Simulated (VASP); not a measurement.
VASP runs on Hf$_{2}$Si (atoms displaced from the space group 194 structure) share one base input (PBE GGA, plane waves, VASP's PBE PAW potentials (set 64)) and change the settings named in each case.

POSCAR:
```
Hf2Si
1
    4.5967850000     0.0000000000     0.0000000000
   -2.2983920000     3.9809320000     0.0000000000
    0.0000000000     0.0000000000     5.6323240000
Si Hf
2 4
Direct
  0.3304260000   0.6732630000   0.2638710000
  0.6551320000   0.3146350000   0.7491300000
  0.0003630000  -0.0077950000  -0.0027520000
  0.0144340000   0.0060670000   0.4951600000
  0.3431430000   0.6811410000   0.7473840000
  0.6565030000   0.3326890000   0.2472080000
```

### KPOINTS
```
K-points
0
Gamma
3 3 2
```

### INCAR
```
! general
SYSTEM =Hf2Si
PREC   =Accurate
ENCUT  =300
LREAL  =.False.   ! projection in real space or not
LASPH  =.True.

! electronic loop
EDIFF  =1E-6
NELM   =100
ALGO   =Normal   ! blocked Davidson
LMAXMIX=6

! smearing
ISMEAR =0
SIGMA  =0.05   ! width (eV)

! functional
GGA    =PE   ! PBE

! ions
ISIF   =2   ! forces and stress, cell fixed

! output
LWAVE  =.False.
LCHARG =.False.
```

POTCAR, in this order: Si Hf_pv (PBE.64 set). Program: vasp_std.

| change | E(σ→0) (eV/atom) | pressure (GPa) | largest force (eV/Å) |
|---|---|---|---|
| base run | -8.8189 | 11.86 | 1.523 |
| GGA removed, POTCAR Si Hf_pv (LDA.64 set) | -9.6474 | 2.91 | 1.389 |
| GGA_COMPAT = .FALSE., LNONCOLLINEAR = .TRUE., LSORBIT = .TRUE., MAGMOM = 0.0 0.0 0.0 0.0 0.0 0.0 0.0 0.0 0.0 0.0 0.0 0.0 0.0 0.0 0.0 0.0 0.0 0.0, program vasp_ncl | -9.2759 | 11.64 | 1.509 |
| KPOINTS 1×1×1 Γ-centred mesh | -9.5719 | -14.95 | 2.230 |
 Energies of different potentials or functionals have different zeros.  Unless said otherwise, spin-orbit coupling is left out, though it shifts the bands of the heavy elements here. At 300 eV the pressure can carry a Pulay error.

Left out are runs that ran out of time, are held back, or changed the cell or the kind of run, fixed moments of cells without a moment, rows past the twelfth, gaps on odd meshes, pressures of charged cells and columns that move by less than the noise.

The structure was generated: Hf2Si was put into an ordered model structure, which need not be its known phase. The cell was not relaxed at this level, its atoms were moved at random.
